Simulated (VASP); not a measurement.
# Cd2TeO (Pna2_1) in VASP: relaxation of cell and atoms with PBE

Aim: the relaxation of cell and atoms of Cd2TeO with PBE.

All numbers are computed with VASP 6.6.1; they aren't measurements. Logs are shortened: lines on timing, memory, paths and dates and some standing lists are left out, and cuts for length are marked.

### Step 1. The crystal as given

Symmetry: Pna2_1, No. 33, orthorhombic system. Conventional cell: a = 6.840 Å, b = 8.070 Å, c = 6.340 Å, α = 90.00°, β = 90.00°, γ = 90.00°. Around Cd (site symmetry 1) lie 2 O at 2.32 to 2.34 Å and 2 Te at 2.53 Å. Around Cd (site symmetry 1) lie 2 O at 2.33 to 2.36 Å and 2 Te at 2.47 to 2.53 Å. Te (site symmetry 1) has 4 Cd at 2.47 to 2.53 Å as nearest neighbours. O (site symmetry 1) has 4 Cd at 2.32 to 2.36 Å as nearest neighbours.

The cell was built by a generator and needn't be a form met in nature.

### Step 2. Relaxation of cell and atoms, PBE

Contents of INCAR:

```
SYSTEM = Cd2TeO
  PREC = Normal
  ENCUT = 520
  EDIFF = 1E-4
  ISMEAR = 0
  SIGMA = 0.15
  LREAL = Auto
  LASPH = .TRUE.
  NELM = 60
  ALGO = Fast
  ISIF = 3
  LWAVE = .FALSE.
  LCHARG = .FALSE.
  GGA = PE
  IBRION = 2
  NSW = 24
  EDIFFG = -0.08
```

Contents of KPOINTS:

```
regular mesh
0
G
  2 2 2
  0 0 0
```

Contents of POSCAR:

```
Cd2TeO
1.0
    6.8400000000      0.0000000000      0.0000000000
    0.0000000000      8.0700000000      0.0000000000
    0.0000000000      0.0000000000      6.3400000000
Cd Te O
8 4 4
Direct
    0.0934000000      0.6388000000      0.3927000000
    0.5697000000      0.3879000000      0.3708000000
    0.5934000000      0.8612000000      0.3927000000
    0.0697000000      0.1121000000      0.3708000000
    0.9066000000      0.3612000000      0.8927000000
    0.4303000000      0.6121000000      0.8708000000
    0.4066000000      0.1388000000      0.8927000000
    0.9303000000      0.8879000000      0.8708000000
    0.9207000000      0.3733000000      0.4936000000
    0.4207000000      0.1267000000      0.4936000000
    0.5793000000      0.8733000000      0.9936000000
    0.0793000000      0.6267000000      0.9936000000
    0.4179000000      0.6263000000      0.5000000000
    0.9179000000      0.8737000000      0.5000000000
    0.5821000000      0.3737000000      0.0000000000
    0.0821000000      0.1263000000      0.0000000000
```

Potentials or basis: VASP PAW PBE potentials, release 64 (Cd, Te, O).

Started as:

```console
$ cat potpaw_PBE.64/Cd/POTCAR potpaw_PBE.64/Te/POTCAR potpaw_PBE.64/O/POTCAR > POTCAR
$ mpirun -np 2 vasp_std > vasp.out
```

OUTCAR:

```text
SYSTEM = Cd2TeO
   PREC = Normal
   ENCUT = 520
   EDIFF = 1E-4
   ISMEAR = 0
   LREAL = Auto
   LASPH = .TRUE.
   NELM = 60
   ISIF = 3
   GGA = PE
   IBRION = 2
   NSW = 24
   EDIFFG = -0.08

 ion  position               nearest neighbor table
   1  0.093  0.639  0.393-  13 2.32  14 2.34   9 2.53  12 2.53
   2  0.570  0.388  0.371-  13 2.33  15 2.36  10 2.47   9 2.53   6 3.77   6 3.77
   3  0.593  0.861  0.393-  14 2.32  13 2.34  10 2.53  11 2.53
   4  0.070  0.112  0.371-  14 2.33  16 2.36   9 2.47  10 2.53   8 3.77   8 3.77
   5  0.907  0.361  0.893-  15 2.32  16 2.34  12 2.53   9 2.53
   6  0.430  0.612  0.871-  15 2.33  13 2.36  11 2.47  12 2.53   2 3.77   2 3.77
   7  0.407  0.139  0.893-  16 2.32  15 2.34  11 2.53  10 2.53
   8  0.930  0.888  0.871-  16 2.33  14 2.36  12 2.47  11 2.53   4 3.77   4 3.77
   9  0.921  0.373  0.494-   4 2.47   2 2.53   1 2.53   5 2.53
  10  0.421  0.127  0.494-   2 2.47   4 2.53   3 2.53   7 2.53
  11  0.579  0.873  0.994-   6 2.47   8 2.53   7 2.53   3 2.53
  12  0.079  0.627  0.994-   8 2.47   6 2.53   5 2.53   1 2.53
  13  0.418  0.626  0.500-   1 2.32   2 2.33   3 2.34   6 2.36
  14  0.918  0.874  0.500-   3 2.32   4 2.33   1 2.34   8 2.36
  15  0.582  0.374  0.000-   5 2.32   6 2.33   7 2.34   2 2.36
  16  0.082  0.126  0.000-   7 2.32   8 2.33   5 2.34   4 2.36

  LATTYP: Found a simple orthorhombic cell.
 ALAT       =     6.3400000000
 B/A-ratio  =     1.0788643533
 C/A-ratio  =     1.2728706625

  Lattice vectors:

 A1 = (   0.0000000000,   0.0000000000,   6.3400000000)
 A2 = (   6.8400000000,   0.0000000000,   0.0000000000)
 A3 = (   0.0000000000,   8.0700000000,   0.0000000000)

Analysis of symmetry for initial positions (statically):
=====================================================================
 Subroutine PRICEL returns:
 Original cell was already a primitive cell.

 Routine SETGRP: Setting up the symmetry group for a
 simple orthorhombic supercell.

 Subroutine GETGRP returns: Found  4 space group operations
 (whereof  1 operations were pure point group operations)
 out of a pool of  8 trial point group operations.

The static configuration has the point symmetry C_1 .
 The point group associated with its full space group is C_2v.

Analysis of symmetry for dynamics (positions and initial velocities):
=====================================================================
 Subroutine PRICEL returns:
 Original cell was already a primitive cell.

 Routine SETGRP: Setting up the symmetry group for a
 simple orthorhombic supercell.

 Subroutine GETGRP returns: Found  4 space group operations
 (whereof  1 operations were pure point group operations)
 out of a pool of  8 trial point group operations.

The dynamic configuration has the point symmetry C_1 .
 The point group associated with its full space group is C_2v.

 Subroutine INISYM returns: Found  4 space group operations
 (whereof  1 operations are pure point group operations),
 and found     1 'primitive' translations

----------------------------------------------------------------------------------------

                                     Primitive cell

  volume of cell :     349.9604

  direct lattice vectors                    reciprocal lattice vectors
     6.840000000  0.000000000  0.000000000     0.146198830  0.000000000  0.000000000
     0.000000000  8.070000000  0.000000000     0.000000000  0.123915737  0.000000000
     0.000000000  0.000000000  6.340000000     0.000000000  0.000000000  0.157728707

  length of vectors
     6.840000000  8.070000000  6.340000000     0.146198830  0.123915737  0.157728707

  position of ions in fractional coordinates (direct lattice)
     0.093400000  0.638800000  0.392700000
     0.569700000  0.387900000  0.370800000
     0.593400000  0.861200000  0.392700000
     0.069700000  0.112100000  0.370800000
     0.906600000  0.361200000  0.892700000
     0.430300000  0.612100000  0.870800000
[... 8 lines left out ...]
     0.582100000  0.373700000  0.000000000
     0.082100000  0.126300000  0.000000000

  ion indices of the primitive-cell ions
   primitive index   ion index
                 1           1
                 2           2
                 3           3
                 4           4
                 5           5
                 6           6
[... 8 lines left out ...]
                15          15
[... 25 lines left out ...]

 Found      8 irreducible k-points:

 Following reciprocal coordinates:
            Coordinates               Weight
  0.000000  0.000000  0.000000      1.000000
  0.500000  0.000000  0.000000      1.000000
  0.000000  0.500000  0.000000      1.000000
  0.500000  0.500000  0.000000      1.000000
  0.000000  0.000000  0.500000      1.000000
  0.500000  0.000000  0.500000      1.000000
  0.000000  0.500000  0.500000      1.000000
  0.500000  0.500000  0.500000      1.000000
   k-points           NKPTS =      8   k-points in BZ     NKDIM =      8   number of bands    NBANDS=     86
   number of dos      NEDOS =    301   number of ions     NIONS =     16
   total plane-waves  NPLWV =  69120
   dimension x,y,z NGX =    40 NGY =   48 NGZ =   36
   dimension x,y,z NGXF=    80 NGYF=   96 NGZF=   72
   ions per type =               8   4   4
   NGX,Y,Z   is equivalent  to a cutoff of   9.72,  9.89,  9.44 a.u.
   NGXF,Y,Z  is equivalent  to a cutoff of  19.44, 19.78, 18.88 a.u.
 SYSTEM =  Cd2TeO
   PREC   = normal    normal or accurate (medium, high low for compatibility)
   ISTART =      0    job   : 0-new  1-cont  2-samecut
   ICHARG =      2    charge: 1-file 2-atom 10-const
   ISPIN  =      1    spin polarized calculation?
   LNONCOLLINEAR =      F non collinear calculations
   LSORBIT =      F    spin-orbit coupling
   LASPH  =      T    aspherical Exc in radial PAW
   ENCUT  =  520.0 eV  38.22 Ry    6.18 a.u.  12.72 15.00 11.79*2*pi/ulx,y,z
   NELM   =     60;   NELMIN=  2; NELMDL= -5     # of ELM steps
   EDIFF  = 0.1E-03   stopping-criterion for ELM
   LREAL  =      T    real-space projection
   EDIFFG = -.8E-01   stopping-criterion for IOM
   NSW    =     24    number of steps for IOM
   IBRION =      2    ionic relax: 0-MD 1-quasi-New 2-CG
   NFREE  =      1    steps in history (QN), initial steepest desc. (CG)
   ISIF   =      3    stress and relaxation
   ISYM   =      2    0-nonsym 1-usesym 2-fastsym
   POTIM  = 0.5000    time-step for ionic-motion
   TEBEG  =    0.0;   TEEND  =   0.0 temperature during run
   PSTRESS=    0.0 pullay stress
   NELECT =     144.0000    total number of electrons
   NUPDOWN=      -1.0000    fix difference up-down
   EMIN   =  10.00;   EMAX   =-10.00  energy-range for DOS
   EFERMI =   0.00;   METHOD = LEGACY
   ISMEAR =     0;   SIGMA  =   0.15  broadening in eV -4-tet -1-fermi 0-gaus
   EFERMI_NEDOS =   21; number of points for ismear=-14 and -15
   IALGO  =     68    algorithm
   IMIX   =      4    mixing-type and parameters
     AMIX     =   0.40;   BMIX     =  1.00
     AMIX_MAG =   1.60;   BMIX_MAG =  1.00
  volume/ion in A,a.u.               =      21.87       147.60
  Fermi-wavevector in a.u.,A,eV,Ry     =   1.217651  2.301026 20.172992  1.482673
  Thomas-Fermi vector in A             =   2.352964
   LORBIT       =      0    0 simple, 1 ext, 2 COOP (PROOUT), +10 PAW based schemes
   GGA     = PE    functional components
   LHFCALC =     F    Hartree Fock is set to
   AEXX    =    0.0000 exact exchange contribution
   IVDW    =     0    specifies the selected vdW correction
   LEPSILON=     F    determine dielectric tensor
   LRPA    =     F    only Hartree local field effects (RPA)
 conjugate gradient relaxation of ions
 non-spin polarized calculation
 RMM-DIIS sequential band-by-band and
 Gauss-broadening in eV      SIGMA  =   0.15
  energy-cutoff  :      520.00
  volume of cell :      349.96
 maximum number of plane-waves:      9456
   NGX = 25   NGY = 31   NGZ = 23

--------------------------------------- Ionic step        1  -------------------------------------------

 number of electron     144.0000023 magnetization

 Free energy of the ion-electron system (eV)
  ---------------------------------------------------
  ext. energy  EPLUGINS =         0.00000000
  ---------------------------------------------------
  free energy    TOTEN  =       -42.41082664 eV

  energy without entropy =      -42.41080943  energy(sigma->0) =      -42.41081804

------------------------ aborting loop because EDIFF is reached ----------------------------------------

  FORCE on cell =-STRESS in cart. coord.  units (eV):
  Direction    XX          YY          ZZ          XY          YZ          ZX
  --------------------------------------------------------------------------------------
  -------------------------------------------------------------------------------------
  Total       31.5979608     35.9707120     31.0059294      0.0000000      0.0000000      0.0000000
  in kB      144.6607606    164.6799486    141.9503414      0.0000000      0.0000000      0.0000000
  external PRESSURE =     150.4303502 kB  Pullay stress =       0.0000000 kB
[... 131 lines left out ...]
  FREE ENERGIE OF THE ION-ELECTRON SYSTEM (eV)
  ---------------------------------------------------
  free  energy   TOTEN  =       -47.1635018151 eV

  energy  without entropy=      -47.1524950833  energy(sigma->0) =      -47.15799845

[... ionic steps 4 to 15 ...]

--------------------------------------- Ionic step       16  -------------------------------------------

 number of electron     143.9999966 magnetization

------------------------ aborting loop because EDIFF is reached ----------------------------------------
[... 95 lines left out ...]
--------------------------------------- Ionic step       18  -------------------------------------------

 number of electron     143.9999984 magnetization

 Free energy of the ion-electron system (eV)
  ---------------------------------------------------
  ext. energy  EPLUGINS =         0.00000000
  ---------------------------------------------------
  free energy    TOTEN  =       -49.01281768 eV

  energy without entropy =      -48.98368741  energy(sigma->0) =      -48.99825254

 E-fermi :   1.9353     XC(G=0):  -9.3059

 val. band max:        1.9291886972   @ k =   0.0000   0.0000   0.0000
 cond. band min:       3.5611397867   @ k =   0.0000   0.0000   0.0000
 fundamental gap:      1.6319510895
 Fermi energy:         1.9352700167

 k-point     1 :       0.0000    0.0000    0.0000
  band No.  band energies     occupation
      1     -15.3399      2.00000
      2     -15.2571      2.00000
      3     -15.2353      2.00000
      4     -15.1543      2.00000
      5      -8.7002      2.00000
      6      -8.3735      2.00000
[... 685 lines left out ...]
     83       6.4267      0.00000
     84       6.4267      0.00000
 [bands above 84 left out]

------------------------ aborting loop because EDIFF is reached ----------------------------------------

  FORCE on cell =-STRESS in cart. coord.  units (eV):
  Direction    XX          YY          ZZ          XY          YZ          ZX
  --------------------------------------------------------------------------------------
  -------------------------------------------------------------------------------------
  Total        0.2381663      0.1675347      0.0321313      0.0000000      0.0000000      0.0000000
  in kB        0.9628866      0.6773289      0.1299041      0.0000000      0.0000000      0.0000000
  external PRESSURE =       0.5900399 kB  Pullay stress =       0.0000000 kB
[... 31 lines left out ...]
  FREE ENERGIE OF THE ION-ELECTRON SYSTEM (eV)
  ---------------------------------------------------
  free  energy   TOTEN  =       -49.0128176773 eV

  energy  without entropy=      -48.9836874091  energy(sigma->0) =      -48.99825254

 reached required accuracy - stopping structural energy minimisation
```

Wall time 10 min (2 MPI ranks of Intel Xeon Platinum 8259CL at 2.50GHz (Skylake/Cascade Lake), shared host); peak memory 0.25 GiB.

Results:

* Free energy: -49.0128 eV
* Relaxed volume: 24.77 Å³/atom
* Relaxed cell: a = 7.146 Å, b = 8.251 Å, c = 6.720 Å, α = 90.00°, β = 90.00°, γ = 90.00°
* Space group after relaxing (to 0.05 Å): Pna2_1 (No. 33)
* Energy gained by relaxing: 412.6 meV/atom
* Ionic steps: 18
* Pressure after relaxing: 0.1 GPa
* Largest force after relaxing: 0.067 eV/Å
* Band gap on the k mesh: none (metal or under the smearing width)

Forces in eV/Å, atoms in the order of the input:
```
Cd  -0.012 -0.040 -0.022
Cd   0.009 -0.048  0.046
Cd  -0.012  0.040 -0.022
Cd   0.009  0.048  0.046
Cd   0.012  0.040 -0.022
Cd  -0.009  0.048  0.046
Cd   0.012 -0.040 -0.022
Cd  -0.009 -0.048  0.046
Te  -0.039  0.036 -0.025
Te  -0.039 -0.036 -0.025
Te   0.039  0.036 -0.025
Te   0.039 -0.036 -0.025
O   -0.055  0.019  0.001
O   -0.055 -0.019  0.001
O    0.055 -0.019  0.001
O    0.055  0.019  0.001
```

Step by step:
```
step  energy change (eV)  largest force (eV/Å)  pressure (GPa)  volume (Å³)
   1              0.0000                3.9717           15.04       349.96
   2             -4.1480                0.8001           -6.13       464.59
   3             -4.7527                1.3147           -2.49       427.05
   4             -5.6173                1.0018           -1.54       412.43
   5             -6.3033                0.4075            2.72       380.68
   6             -6.3299                0.4432            1.89       386.05
   7             -6.4908                0.1542           -0.48       400.15
   8             -6.4909                0.1586           -0.42       399.53
   9             -6.5137                0.1309           -0.01       397.16
  10             -6.5198                0.1527            0.24       395.48
  11             -6.5447                0.1370            0.04       396.67
  12             -6.5731                0.1473           -0.40       399.83
  13             -6.5882                0.1150           -0.20       398.09
  14             -6.5940                0.0986           -0.05       396.91
  15             -6.5960                0.0914            0.34       394.55
  16             -6.5968                0.0958            0.17       395.60
  17             -6.5969                0.0895            0.14       395.34
  18             -6.6020                0.0667            0.06       396.29
```

Final structure:
```yaml
crystal:
  lattice:
    - [7.14643, 0.00000, 0.00000]
    - [0.00000, 8.25135, 0.00000]
    - [0.00000, 0.00000, 6.72050]
  atoms:
    - { symbol: Cd, position: [0.13137, 0.66206, 0.42955] }
    - { symbol: Cd, position: [0.54108, 0.41945, 0.32442] }
    - { symbol: Cd, position: [0.63137, 0.83794, 0.42955] }
    - { symbol: Cd, position: [0.04108, 0.08055, 0.32442] }
    - { symbol: Cd, position: [0.86863, 0.33794, 0.92955] }
    - { symbol: Cd, position: [0.45892, 0.58055, 0.82442] }
    - { symbol: Cd, position: [0.36863, 0.16206, 0.92955] }
    - { symbol: Cd, position: [0.95892, 0.91945, 0.82442] }
    - { symbol: Te, position: [0.90185, 0.37674, 0.50306] }
    - { symbol: Te, position: [0.40185, 0.12326, 0.50306] }
    - { symbol: Te, position: [0.59815, 0.87674, 0.00306] }
    - { symbol: Te, position: [0.09815, 0.62326, 0.00306] }
    - { symbol: O, position: [0.43723, 0.63019, 0.50007] }
    - { symbol: O, position: [0.93723, 0.86981, 0.50007] }
    - { symbol: O, position: [0.56277, 0.36981, 0.00007] }
    - { symbol: O, position: [0.06277, 0.13019, 0.00007] }
```

Levels at points of the mesh, in eV from the Fermi level:
```tsv
k point	band 68	band 69	band 70	band 71	band 72	band 73	band 74	band 75	band 76	band 77
(0.00, 0.00, 0.00)	-0.93	-0.48	-0.39	-0.38	-0.31	-0.01	1.63	2.60	3.26	3.50
(0.50, 0.00, 0.00)	-0.83	-0.60	-0.60	-0.41	-0.41	1.76	1.76	2.32	2.32	3.54
(0.00, 0.50, 0.00)	-1.32	-0.63	-0.63	-0.27	-0.27	1.90	1.90	2.81	2.81	3.68
(0.50, 0.50, 0.00)	-0.76	-0.58	-0.58	-0.54	-0.54	2.20	2.20	2.32	2.32	3.69
(0.00, 0.00, 0.50)	-0.88	-0.33	-0.33	-0.32	-0.32	1.92	1.92	2.19	2.19	3.66
(0.50, 0.00, 0.50)	-1.13	-0.33	-0.33	-0.33	-0.33	2.21	2.21	2.21	2.21	3.81
(0.00, 0.50, 0.50)	-0.72	-0.69	-0.69	-0.07	-0.07	2.37	2.37	2.79	2.79	3.54
(0.50, 0.50, 0.50)	-1.06	-0.56	-0.56	-0.52	-0.52	2.36	2.36	2.63	2.63	3.76
```

Caveat: the k mesh is coarse (spacing up to 0.50 Å⁻¹), so the values aren't converged; the relaxation stopped at a loose force limit of 0.08 eV/Å, so its end isn't a converged minimum. The run has no spin-orbit coupling, so splittings on Te are missing.
